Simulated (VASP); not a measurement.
Here is the system:

```xyz
2
Lattice="3.4980 0.0000 0.0000 -1.7490 3.0294 0.0000 0.0000 0.0000 3.4139" Properties=species:S:1:pos:R:3 pbc="T T T"
Ag     0.0000     0.0000     0.0000
Si     1.7490     1.0098     1.7070
```

Calculation: PBEsol GGA, VASP's PBE PAW potentials (set 64) (plane waves; VASP). Run with 400 eV cut-off, 11×11×10 Γ-centred mesh, first-order Methfessel-Paxton smearing of 0.10 eV, potentials Ag Si.

### Question
The ions, cell shape and volume are relaxed. Which structure does the run end with?

### Answer

```xyz
2
Lattice="4.0070 0.0000 0.0000 -2.0035 3.4701 0.0000 0.0000 0.0000 2.6379" Properties=species:S:1:pos:R:3 pbc="T T T"
Ag     0.0000     0.0000     0.0000
Si     2.0035     1.1567     1.3189
```
Space group P-6m2 (187), at a tolerance of 0.03 Å.

### Question
How do energy and volume change from the first to the last step?

### Answer
The energy (σ→0) changes by -173.3 meV/atom and the volume by +1.4 %, in 36 ionic steps.

The structure was generated: SiAg was put into the WC type (P-6m2), which need not be its known phase. This run relaxes it. Symmetry was kept, so distortions that lower it aren't found. The electron count is odd and the run is not spin-polarised, which forces a metal.
